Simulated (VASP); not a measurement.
Method: vdW-DF-cx, VASP's PBE PAW potentials (set 64) (plane waves; VASP).

A VASP calculation is set up with these files.

### INCAR
```
SYSTEM  =  ZrN
PREC  =  Accurate; ENCUT  =  520; LREAL  =  .False.
LASPH  =  .True.
EDIFF  =  1E-6; NELM  =  100; ALGO  =  Normal
LMAXMIX  =  4
ISMEAR  =  1; SIGMA  =  0.1
GGA  =  CX; LUSE_VDW  =  .True.; AGGAC  =  0.0
IBRION  =  2; NSW  =  60; ISIF  =  3
EDIFFG  =  -0.01
LWAVE  =  .False.; LCHARG  =  .False.
```

KPOINTS:
```
Automatic mesh
0
Gamma
12 12 12
0 0 0
```

**POSCAR**
```
ZrN
1
    0.0000000000     2.2900000000     2.2900000000
    2.2900000000     0.0000000000     2.2900000000
    2.2900000000     2.2900000000     0.0000000000
Zr N
1 1
Direct
  0.0000000000   0.0000000000   0.0000000000
  0.5000000000   0.5000000000   0.5000000000
```

POTCAR, in this order: Zr_sv N (PBE.64 set). Program: vasp_std.

The resulting files:

### OUTCAR
```
 ion  position               nearest neighbor table
   1  0.000  0.000  0.000-   2 2.29   2 2.29   2 2.29   2 2.29   2 2.29   2 2.29
   2  0.500  0.500  0.500-   1 2.29   1 2.29   1 2.29   1 2.29   1 2.29   1 2.29
  LATTYP: Found a face centered cubic cell.
 ALAT       =     4.5800000000
 Subroutine PRICEL returns:
 Original cell was already a primitive cell.
 Subroutine GETGRP returns: Found 48 space group operations
The static configuration has the point symmetry O_h .
The dynamic configuration has the point symmetry O_h .
 Subroutine INISYM returns: Found 48 space group operations
 Subroutine IBZKPT returns following result:
 Found     72 irreducible k-points:

 Following reciprocal coordinates:
            Coordinates               Weight
  0.000000  0.000000  0.000000      1.000000
  0.083333  0.000000  0.000000      8.000000
  0.166667  0.000000  0.000000      8.000000
  0.250000  0.000000  0.000000      8.000000
  0.333333  0.000000  0.000000      8.000000
  0.416667  0.000000  0.000000      8.000000
  0.500000  0.000000  0.000000      4.000000
  0.083333  0.083333  0.000000      6.000000
  0.166667  0.083333  0.000000     24.000000
...
```

### OSZICAR
```
       N       E                     dE             d eps       ncg     rms          rms(c)
DAV:   1     0.136063143163E+03    0.13606E+03   -0.95714E+03  1728   0.141E+03
DAV:   2    -0.133910262949E+02   -0.14945E+03   -0.14145E+03  2056   0.373E+02
DAV:   3    -0.201180177467E+02   -0.67270E+01   -0.65754E+01  2376   0.766E+01
DAV:   4    -0.203994053001E+02   -0.28139E+00   -0.28121E+00  2344   0.141E+01
DAV:   5    -0.204045774720E+02   -0.51722E-02   -0.51717E-02  2348   0.174E+00    0.226E+01
DAV:   6    -0.171799009183E+02    0.32247E+01   -0.16720E+01  2092   0.328E+01    0.960E+00
DAV:   7    -0.171052257754E+02    0.74675E-01   -0.10942E+00  2252   0.847E+00    0.650E+00
DAV:   8    -0.170877626052E+02    0.17463E-01   -0.21607E-01  2016   0.419E+00    0.100E+00
DAV:   9    -0.170808536629E+02    0.69089E-02   -0.58449E-02  2228   0.156E+00    0.429E-01
DAV:  10    -0.170805201977E+02    0.33347E-03   -0.43018E-03  1996   0.731E-01    0.200E-01
DAV:  11    -0.170805067487E+02    0.13449E-04   -0.30730E-04  2020   0.197E-01    0.353E-02
DAV:  12    -0.170805042692E+02    0.24795E-05   -0.63294E-06  2316   0.271E-02    0.451E-03
DAV:  13    -0.170805043378E+02   -0.68555E-07   -0.19470E-07  1144   0.506E-03
   1 F= -.17080504E+02 E0= -.17080756E+02  d E =-.170805E+02
       N       E                     dE             d eps       ncg     rms          rms(c)
DAV:   1    -0.171602656872E+02   -0.79761E-01   -0.29402E+00  1740   0.204E+01    0.397E+00
DAV:   2    -0.170862604859E+02    0.74005E-01   -0.16418E-01  1752   0.500E+00    0.118E+00
DAV:   3    -0.170726223744E+02    0.13638E-01   -0.98945E-02  2504   0.287E+00    0.563E-01
DAV:   4    -0.170740218255E+02   -0.13995E-02   -0.15818E-03  2104   0.490E-01    0.312E-01
DAV:   5    -0.170753773724E+02   -0.13555E-02   -0.11377E-03  2684   0.203E-01    0.119E-01
DAV:   6    -0.170757433229E+02   -0.36595E-03   -0.55251E-04  2804   0.159E-01    0.198E-02
DAV:   7    -0.170757439102E+02   -0.58734E-06   -0.53926E-06  1988   0.273E-02
   2 F= -.17075744E+02 E0= -.17075987E+02  d E =0.476043E-02
       N       E                     dE             d eps       ncg     rms          rms(c)
DAV:   1    -0.171166306958E+02   -0.40887E-01   -0.12192E+00  1748   0.132E+01    0.250E+00
DAV:   2    -0.170873945810E+02    0.29236E-01   -0.74962E-02  1772   0.335E+00    0.775E-01
DAV:   3    -0.170812989864E+02    0.60956E-02   -0.39101E-02  2500   0.184E+00    0.349E-01
DAV:   4    -0.170818235388E+02   -0.52455E-03   -0.62500E-04  2068   0.314E-01    0.191E-01
DAV:   5    -0.170823368107E+02   -0.51327E-03   -0.42195E-04  2700   0.122E-01    0.817E-02
DAV:   6    -0.170824909054E+02   -0.15409E-03   -0.24468E-04  2780   0.104E-01    0.132E-02
DAV:   7    -0.170824907217E+02    0.18370E-06   -0.22665E-06  1916   0.176E-02
   3 F= -.17082491E+02 E0= -.17082739E+02  d E =-.198638E-02
```

OUTCAR:
```
------------------------ aborting loop because EDIFF is reached ----------------------------------------
  FORCE on cell =-STRESS in cart. coord.  units (eV):
  Direction    XX          YY          ZZ          XY          YZ          ZX
  --------------------------------------------------------------------------------------
  Total       -0.0006418     -0.0006418     -0.0006418     -0.0000000      0.0000000      0.0000000
  in kB       -0.0432422     -0.0432422     -0.0432422     -0.0000000      0.0000000      0.0000000
  external PRESSURE =      -0.0432422 kB  Pullay stress =       0.0000000 kB
  volume of cell :       23.78
      direct lattice vectors                 reciprocal lattice vectors
     0.000000000  2.282382810  2.282382810    -0.219069298  0.219069298  0.219069298
     2.282382810 -0.000000000  2.282382810     0.219069298 -0.219069298  0.219069298
     2.282382810  2.282382810  0.000000000     0.219069298  0.219069298 -0.219069298
  FREE ENERGIE OF THE ION-ELECTRON SYSTEM (eV)
  ---------------------------------------------------
  free  energy   TOTEN  =       -17.0824907217 eV

  energy  without entropy=      -17.0832369697  energy(sigma->0) =      -17.08273947

 reached required accuracy - stopping structural energy minimisation
```
(Selected blocks of OUTCAR.)

File CONTCAR:
```
ZrN
   1.00000000000000
     0.0000000000000000    2.2823828101502128    2.2823828101502128
     2.2823828101502128   -0.0000000000000000    2.2823828101502128
     2.2823828101502128    2.2823828101502128    0.0000000000000000
  Zr              N
     1     1
Direct
     0.0000000000000000    0.0000000000000000    0.0000000000000000
     0.5000000000000000    0.5000000000000000    0.5000000000000000
```

The compound is ZrN in the rock salt structure. This run relaxes it. Symmetry was kept, so distortions that lower it aren't found. The electron count is odd and the run is not spin-polarised, which forces a metal.
